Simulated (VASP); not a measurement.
A 71-atom supercell of ZnO (wurtzite) holds Zn vacancy in charge state -1. It is relaxed twice, with the total moment held at 1 and at 3 μB. Calculation: PBE GGA, VASP's PBE PAW potentials (set 64) (plane waves; VASP 6.6.1). Run with PREC = Normal, LREAL = Auto, ISYM = 0, NELECT = 637.0, EDIFF = 1E-5, 400 eV cut-off, 1×1×1 Γ-centred mesh, Gaussian smearing of 0.050 eV, potentials Zn O.

The cell is charged, with a uniform compensating background. The supercell is sampled at Γ alone, which is coarse: total energies, pressure and levels can be off, energies of defects by several tenths of an eV.

### Question
Which spin state lies lower, and by how much?

### Answer
The state with 1 μB lies lower, by 0.70 eV. The vacancy in this charge state has only one hole, so 3 μB takes an electron lifted from the valence or defect levels into the conduction band. The splitting therefore follows the band gap of ZnO, which PBE makes far too small, and isn't an exchange splitting of the defect. PBE also tends to spread the hole over several oxygen atoms.

The cell is a supercell with a defect, built from ZnO (wurtzite).
